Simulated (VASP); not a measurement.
# LaS (F-43m) in VASP: a series of runs, part 2 of 2

VASP 6.6.1. The steps go on from the part before.

## (3) Single point, PBEsol

This run uses another cell than the first one, of 33.32 Å³/atom.

INCAR reads:

```
SYSTEM = LaS
PREC     = Accurate       ! precision mode
ENCUT    = 500            ! plane-wave cutoff, eV
EDIFF    = 1E-6           ! SCF threshold, eV
ISMEAR   = -1             ! smearing method
SIGMA    = 0.05           ! smearing width, eV
LREAL    = .False.        ! projectors in reciprocal space
LASPH    = .True.         ! aspherical terms in the spheres
NELM     = 200            ! most SCF steps
ALGO     = Normal         ! electronic algorithm
ISIF     = 2              ! what is computed and relaxed
LWAVE    = .False.        ! write WAVECAR
LCHARG   = .False.        ! write CHGCAR
GGA      = PS             ! functional
NBANDS   = 16             ! bands
GGA_COMPAT= .False.      
LMAXMIX  = 6              ! l up to which the mixer works
```

KPOINTS reads:

```
Automatic mesh
0
Gamma
  7 7 7
  0 0 0
```

POSCAR reads:

```
LaS
1.0
    0.0000000000      3.2179166009      3.2179166009
    3.2179166009      0.0000000000      3.2179166009
    3.2179166009      3.2179166009      0.0000000000
La S
1 1
Direct
    0.0000000000      0.0000000000      0.0000000000
    0.2500000000      0.2500000000      0.2500000000
```

Potentials or basis: VASP PAW PBE potentials, release 64 (La, S).

Started as:

```sh
cat potpaw_PBE.64/La/POTCAR potpaw_PBE.64/S/POTCAR > POTCAR
mpirun -np 1 vasp_std > vasp.out
```

OUTCAR:

```text
SYSTEM = LaS
   PREC = Accurate
   ENCUT = 500
   EDIFF = 1E-6
   ISMEAR = -1
   LREAL = .False.
   LASPH = .True.
   NELM = 200
   ISIF = 2
   GGA = PS

 ion  position               nearest neighbor table
   1  0.000  0.000  0.000-   2 2.79   2 2.79   2 2.79   2 2.79
   2  0.250  0.250  0.250-   1 2.79   1 2.79   1 2.79   1 2.79

  LATTYP: Found a face centered cubic cell.
 ALAT       =     6.4358332018

  Lattice vectors:

 A1 = (   0.0000000000,   3.2179166009,   3.2179166009)
 A2 = (   3.2179166009,   0.0000000000,   3.2179166009)
 A3 = (   3.2179166009,   3.2179166009,   0.0000000000)

Analysis of symmetry for initial positions (statically):
=====================================================================
 Subroutine PRICEL returns:
 Original cell was already a primitive cell.

 Routine SETGRP: Setting up the symmetry group for a
 face centered cubic supercell.

 Subroutine GETGRP returns: Found 24 space group operations
 (whereof 24 operations were pure point group operations)
 out of a pool of 48 trial point group operations.

The static configuration has the point symmetry T_d .

Analysis of symmetry for dynamics (positions and initial velocities):
=====================================================================
 Subroutine PRICEL returns:
 Original cell was already a primitive cell.

 Routine SETGRP: Setting up the symmetry group for a
 face centered cubic supercell.

 Subroutine GETGRP returns: Found 24 space group operations
 (whereof 24 operations were pure point group operations)
 out of a pool of 48 trial point group operations.

The dynamic configuration has the point symmetry T_d .

 Subroutine INISYM returns: Found 24 space group operations
 (whereof 24 operations are pure point group operations),
 and found     1 'primitive' translations

----------------------------------------------------------------------------------------

                                     Primitive cell

  volume of cell :      66.6430

  direct lattice vectors                    reciprocal lattice vectors
     0.000000000  3.217916601  3.217916601    -0.155380037  0.155380037  0.155380037
     3.217916601  0.000000000  3.217916601     0.155380037 -0.155380037  0.155380037
     3.217916601  3.217916601  0.000000000     0.155380037  0.155380037 -0.155380037

  length of vectors
     4.550821300  4.550821300  4.550821300     0.269126118  0.269126118  0.269126118

  position of ions in fractional coordinates (direct lattice)
     0.000000000  0.000000000  0.000000000
     0.250000000  0.250000000  0.250000000

  ion indices of the primitive-cell ions
   primitive index   ion index
                 1           1
                 2           2

----------------------------------------------------------------------------------------

 KPOINTS: Automatic mesh

Automatic generation of k-mesh.
 Grid dimensions read from file:
 generate k-points for:    7    7    7

 Generating k-lattice:

  Cartesian coordinates                     Fractional coordinates (reciprocal lattice)
    -0.022197148  0.022197148  0.022197148     0.142857143  0.000000000  0.000000000
     0.022197148 -0.022197148  0.022197148     0.000000000  0.142857143  0.000000000
     0.022197148  0.022197148 -0.022197148     0.000000000  0.000000000  0.142857143

  Length of vectors
     0.038446588  0.038446588  0.038446588

  Shift w.r.t. Gamma in fractional coordinates (k-lattice)
     0.000000000  0.000000000  0.000000000

 Subroutine IBZKPT returns following result:
 ===========================================

 Found     20 irreducible k-points:

 Following reciprocal coordinates:
            Coordinates               Weight
  0.000000  0.000000  0.000000      1.000000
  0.142857  0.000000  0.000000      8.000000
  0.285714  0.000000  0.000000      8.000000
  0.428571  0.000000  0.000000      8.000000
  0.142857  0.142857  0.000000      6.000000
  0.285714  0.142857  0.000000     24.000000
[... 12 lines left out ...]
 -0.428571  0.428571  0.142857     24.000000
 -0.285714  0.428571  0.142857     24.000000
   k-points           NKPTS =     20   k-points in BZ     NKDIM =     20   number of bands    NBANDS=     16
   number of dos      NEDOS =    301   number of ions     NIONS =      2
   total plane-waves  NPLWV =  46656
   dimension x,y,z NGX =    36 NGY =   36 NGZ =   36
   dimension x,y,z NGXF=    72 NGYF=   72 NGZF=   72
   ions per type =               1   1
   NGX,Y,Z   is equivalent  to a cutoff of  13.15, 13.15, 13.15 a.u.
   NGXF,Y,Z  is equivalent  to a cutoff of  26.30, 26.30, 26.30 a.u.
 SYSTEM =  LaS
   PREC   = accura    normal or accurate (medium, high low for compatibility)
   ISTART =      0    job   : 0-new  1-cont  2-samecut
   ICHARG =      2    charge: 1-file 2-atom 10-const
   ISPIN  =      1    spin polarized calculation?
   LNONCOLLINEAR =      F non collinear calculations
   LSORBIT =      F    spin-orbit coupling
   LASPH  =      T    aspherical Exc in radial PAW
   ENCUT  =  500.0 eV  36.75 Ry    6.06 a.u.   8.30  8.30  8.30*2*pi/ulx,y,z
   NELM   =    200;   NELMIN=  2; NELMDL= -5     # of ELM steps
   EDIFF  = 0.1E-05   stopping-criterion for ELM
   LREAL  =      F    real-space projection
   EDIFFG = 0.1E-04   stopping-criterion for IOM
   NSW    =      0    number of steps for IOM
   IBRION =     -1    ionic relax: 0-MD 1-quasi-New 2-CG
   NFREE  =      0    steps in history (QN), initial steepest desc. (CG)
   ISIF   =      2    stress and relaxation
   ISYM   =      2    0-nonsym 1-usesym 2-fastsym
   POTIM  = 0.5000    time-step for ionic-motion
   TEBEG  =    0.0;   TEEND  =   0.0 temperature during run
   PSTRESS=    0.0 pullay stress
   NELECT =      17.0000    total number of electrons
   NUPDOWN=      -1.0000    fix difference up-down
   EMIN   =  10.00;   EMAX   =-10.00  energy-range for DOS
   EFERMI =   0.00;   METHOD = LEGACY
   ISMEAR =    -1;   SIGMA  =   0.05  broadening in eV -4-tet -1-fermi 0-gaus
   EFERMI_NEDOS =   21; number of points for ismear=-14 and -15
   IALGO  =     38    algorithm
   IMIX   =      4    mixing-type and parameters
     AMIX     =   0.40;   BMIX     =  1.00
     AMIX_MAG =   1.60;   BMIX_MAG =  1.00
  volume/ion in A,a.u.               =      33.32       224.86
  Fermi-wavevector in a.u.,A,eV,Ry     =   1.038261  1.962028 14.666876  1.077985
  Thomas-Fermi vector in A             =   2.172737
   LORBIT       =      0    0 simple, 1 ext, 2 COOP (PROOUT), +10 PAW based schemes
   GGA     = PS    functional components
   LHFCALC =     F    Hartree Fock is set to
   AEXX    =    0.0000 exact exchange contribution
   IVDW    =     0    specifies the selected vdW correction
   LEPSILON=     F    determine dielectric tensor
   LRPA    =     F    only Hartree local field effects (RPA)
 non-spin polarized calculation
  energy-cutoff  :      500.00
  volume of cell :       66.64
 maximum number of plane-waves:      1716
 NGX is ok and might be reduce to    36
   NGX = 17   NGY = 17   NGZ = 17

 number of electron      17.0000001 magnetization

 Free energy of the ion-electron system (eV)
  ---------------------------------------------------
  ext. energy  EPLUGINS =         0.00000000
  ---------------------------------------------------
  free energy    TOTEN  =       -12.95383172 eV

  energy without entropy =      -12.93703112  energy(sigma->0) =      -12.94543142

 E-fermi :   6.0556     XC(G=0):  -8.8012

 val. band max:        6.0552764753   @ k =  -0.2857   0.2857   0.0000
 cond. band min:       6.1758735171   @ k =   0.4286   0.2857   0.1429
 fundamental gap:      0.1205970418
 Fermi energy:         6.0556448665

 k-point     1 :       0.0000    0.0000    0.0000
  band No.  band energies     occupation
      1     -27.3499      2.00000
      2     -11.0181      2.00000
      3     -11.0181      2.00000
      4     -11.0181      2.00000
      5      -7.5634      2.00000
      6       1.4843      2.00000
[... 8 lines left out ...]
     15       7.6426      0.00000
     16       7.6426      0.00000
[... 343 lines left out ...]
 k-point    20 :      -0.2857    0.4286    0.1429
  band No.  band energies     occupation
      1     -27.3160      2.00000
      2     -11.6629      2.00000
      3     -11.2294      2.00000
      4     -11.1448      2.00000
      5      -6.6392      2.00000
      6       1.6192      2.00000
[... 8 lines left out ...]
     15       7.6625      0.00000
     16       7.7444      0.00000

------------------------ aborting loop because EDIFF is reached ----------------------------------------

  FORCE on cell =-STRESS in cart. coord.  units (eV):
  Direction    XX          YY          ZZ          XY          YZ          ZX
  --------------------------------------------------------------------------------------
  -------------------------------------------------------------------------------------
  Total       -0.0468000     -0.0468000     -0.0468000      0.0000000     -0.0000000      0.0000000
  in kB       -1.1251287     -1.1251287     -1.1251287      0.0000000     -0.0000000      0.0000000
  external PRESSURE =      -1.1251287 kB  Pullay stress =       0.0000000 kB

 VOLUME and BASIS-vectors are now :
 -----------------------------------------------------------------------------
  energy-cutoff  :      500.00
  volume of cell :       66.64
      direct lattice vectors                 reciprocal lattice vectors
     0.000000000  3.217916601  3.217916601    -0.155380037  0.155380037  0.155380037
     3.217916601  0.000000000  3.217916601     0.155380037 -0.155380037  0.155380037
     3.217916601  3.217916601  0.000000000     0.155380037  0.155380037 -0.155380037

 POSITION                                       TOTAL-FORCE (eV/Angst)
 -----------------------------------------------------------------------------------
      0.00000      0.00000      0.00000         0.000000      0.000000      0.000000
      1.60896      1.60896      1.60896        -0.000000     -0.000000     -0.000000
 -----------------------------------------------------------------------------------
    total drift:                               -0.000000     -0.000000     -0.000000

  FREE ENERGIE OF THE ION-ELECTRON SYSTEM (eV)
  ---------------------------------------------------
  free  energy   TOTEN  =       -12.9538317216 eV

  energy  without entropy=      -12.9370311224  energy(sigma->0) =      -12.94543142
```

Run time: 13 s. Hardware: 1 thread of Intel Xeon 6975P-C (Granite Rapids), shared host; peak memory 0.21 GiB.

What came out:

```yaml
Free_energy: -12.9538 eV
Pressure: -0.1 GPa
Band_gap_on_the_k_mesh: zero (an odd number of electrons rules out a gap without spin polarisation)
```

Caveat: the PAW data sets were made with another functional, which shifts forces and pressure a little; spin-orbit coupling is left out, which moves the levels of the heavy elements.
